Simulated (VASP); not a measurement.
Calculation: PBEsol GGA, VASP's PBE PAW potentials (set 64) (plane waves; VASP).

VASP ran on this input.

KPOINTS:
```
k-points along high-symmetry lines
10
Line-mode
Reciprocal
  0.000000   0.000000   0.000000 ! GAMMA
  0.500000  -0.000000   0.000000 ! M

  0.500000  -0.000000   0.000000 ! M
  0.333333   0.333333   0.000000 ! K

  0.333333   0.333333   0.000000 ! K
  0.000000   0.000000   0.000000 ! GAMMA

  0.000000   0.000000   0.000000 ! GAMMA
  0.000000   0.000000   0.500000 ! A

  0.000000   0.000000   0.500000 ! A
  0.500000  -0.000000   0.500000 ! L

  0.500000  -0.000000   0.500000 ! L
  0.333333   0.333333   0.500000 ! H

  0.333333   0.333333   0.500000 ! H
  0.000000   0.000000   0.500000 ! A

  0.500000  -0.000000   0.500000 ! L
  0.500000  -0.000000   0.000000 ! M

  0.333333   0.333333   0.500000 ! H
  0.333333   0.333333   0.000000 ! K
```

File POSCAR:
```
SiGe
1
    3.7430652945    -0.0000000000    -0.0000000000
   -1.8715326473     3.2415896030     0.0000000000
    0.0000000000     0.0000000000     5.7824340820
Si Ge
2 2
Direct
  0.0000000000   0.0000000000   0.0000000000
  0.0000000000   0.0000000000   0.5000000000
  0.3333330000   0.6666670000   0.2500000000
  0.6666670000   0.3333330000   0.7500000000
```

INCAR:
```
! general
SYSTEM  = SiGe
PREC    = Accurate
ENCUT   = 400   ! plane-wave cut-off (eV)
LREAL   = .FALSE.   ! projection in real space or not
LASPH   = .TRUE.
ICHARG  = 11

! electronic loop
EDIFF   = 1E-7
NELM    = 100   ! most electronic steps
ALGO    = Normal   ! blocked Davidson
LMAXMIX = 4   ! l cut-off of mixed one-centre charges

! smearing
ISMEAR  = 0
SIGMA   = 0.05

! functional
GGA     = PS

! output
LWAVE   = .FALSE.
LCHARG  = .FALSE.
LORBIT  = 11   ! lm-projected
```

POTCAR, in this order: Si Ge_d (PBE.64 set). Program: vasp_std. Read from the step before: CHGCAR.

What VASP printed:

**OSZICAR**
```
       N       E                     dE             d eps       ncg     rms          rms(c)
DAV:   1     0.229481791090E+03    0.22948E+03   -0.15914E+04  4414   0.328E+03
DAV:   2     0.150828675286E+02   -0.21440E+03   -0.20961E+03  4050   0.613E+02
DAV:   3    -0.173373538490E+02   -0.32420E+02   -0.31764E+02  4716   0.153E+02
DAV:   4    -0.184877100715E+02   -0.11504E+01   -0.11315E+01  4652   0.316E+01
DAV:   5    -0.185161181048E+02   -0.28408E-01   -0.28358E-01  4868   0.514E+00
DAV:   6    -0.185170446957E+02   -0.92659E-03   -0.92654E-03  4666   0.785E-01
DAV:   7    -0.185170871850E+02   -0.42489E-04   -0.42489E-04  5302   0.173E-01
DAV:   8    -0.185170887396E+02   -0.15546E-05   -0.15544E-05  4738   0.264E-02
DAV:   9    -0.185170888304E+02   -0.90782E-07   -0.90716E-07  4150   0.601E-03
   1 F= -.18517089E+02 E0= -.18515157E+02  d E =-.386444E-02
```

**OUTCAR**
```
 val. band max:        7.4895829923   @ k =   0.0000   0.0000   0.0000

 cond. band min:       7.5071794198   @ k =   0.4630   0.0741   0.0000



 k-point     1 :       0.0000    0.0000    0.0000
  band No.  band energies     occupation
      1     -17.0745      2.00000
      2     -17.0745      2.00000
      3     -17.0625      2.00000
      4     -17.0625      2.00000
      5     -17.0623      2.00000
      6     -17.0621      2.00000
      7     -17.0619      2.00000
      8     -17.0619      2.00000
      9     -17.0598      2.00000
     10     -17.0598      2.00000
     11      -6.0699      2.00000
     12      -2.2133      2.00000
     13      -1.2788      2.00000
     14       6.4525      2.00000
     15       6.4526      2.00000
     16       7.4896      1.20249
     17       7.8185      0.00000
     18       7.8185      0.00000
     19       9.0798      0.00000
     20       9.4470      0.00000
     21      10.0647      0.00000
     22      10.0647      0.00000

 k-point     2 :       0.0556    0.0000    0.0000
  band No.  band energies     occupation
      1     -17.0748      2.00000
      2     -17.0748      2.00000
      3     -17.0636      2.00000
      4     -17.0622      2.00000
      5     -17.0622      2.00000
      6     -17.0622      2.00000
      7     -17.0618      2.00000
      8     -17.0611      2.00000
      9     -17.0598      2.00000
     10     -17.0596      2.00000
     11      -6.0283      2.00000
     12      -2.1788      2.00000
     13      -1.2362      2.00000
     14       5.7019      2.00000
     15       6.2534      2.00000
     16       7.3597      1.99992
     17       7.9968      0.00000
     18       8.2050      0.00000
     19       9.0606      0.00000
     20       9.7132      0.00000
     21       9.9152      0.00000
     22       9.9925      0.00000

 k-point     3 :       0.1111    0.0000    0.0000
  band No.  band energies     occupation
      1     -17.0755      2.00000
      2     -17.0755      2.00000
...
```

The density is held fixed in this step, so its total energy and stress have no physical meaning. The bands are those of a metal: the printed band edges are only the sampled levels next to the Fermi level of this run, and their difference is no band gap. That Fermi level and the occupations come from filling the k-points of the path alone, so they can differ from those of a regular mesh; the Fermi level should be taken from the self-consistent run before.

The structure was generated: SiGe was put into the NiAs type type (P6_3/mmc), which need not be its known phase. It was relaxed first, which changed the volume by +17 %.
